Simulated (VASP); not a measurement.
Consider the following.

```
V
1.0
    5.95617     0.00000     0.00000
    2.97808     4.21165     0.00000
    0.00000     0.00000    20.07759
V
16
Direct
  0.75000   0.50000   0.34267
  0.25000   0.50000   0.34267
  0.75000   0.00000   0.34267
  0.25000   0.00000   0.34267
  0.00000   0.00000   0.44756
  0.50000   0.00000   0.44756
  0.00000   0.50000   0.44756
  0.50000   0.50000   0.44756
  0.75000   0.50000   0.55244
  0.25000   0.50000   0.55244
  0.75000   0.00000   0.55244
  0.25000   0.00000   0.55244
  0.00000   0.00000   0.65733
  0.50000   0.00000   0.65733
  0.00000   0.50000   0.65733
  0.50000   0.50000   0.65733
```

Computed with PBE GGA, VASP's PBE PAW potentials (set 64) (plane waves; VASP). Settings: PREC = Normal, EDIFF = 1E-5, 400 eV cut-off, 5×6×1 Γ-centred mesh, first-order Methfessel-Paxton smearing of 0.10 eV, potentials V.

Q: The ions are relaxed. Which structure does the run end with?

A: 
```
V
1.0
    5.95617     0.00000     0.00000
    2.97808     4.21165     0.00000
    0.00000     0.00000    20.07759
V
16
Cartesian
  5.95617   2.10582   7.01806
  2.97808   2.10582   7.01806
  7.44521   4.21165   7.01806
  1.48904   0.00000   7.01806
  2.97808   4.21165   8.98530
  2.97808   0.00000   8.98530
  7.44521   2.10582   8.98530
  4.46713   2.10582   8.98530
  5.95617   2.10582  11.09230
  2.97808   2.10582  11.09230
  4.46713   0.00000  11.09230
  4.46713   4.21165  11.09230
  0.00000   0.00000  13.05953
  5.95617   4.21165  13.05953
  1.48904   2.10582  13.05953
  4.46713   2.10582  13.05953
```

Q: How much energy does the relaxation gain?

A: The energy (σ→0) changes by -19.1 meV/atom, in 6 ionic steps.

The cell is a thin slab with vacuum, built from V (bcc): (110) face. The run is not spin-polarised, so no magnetic state was tried.
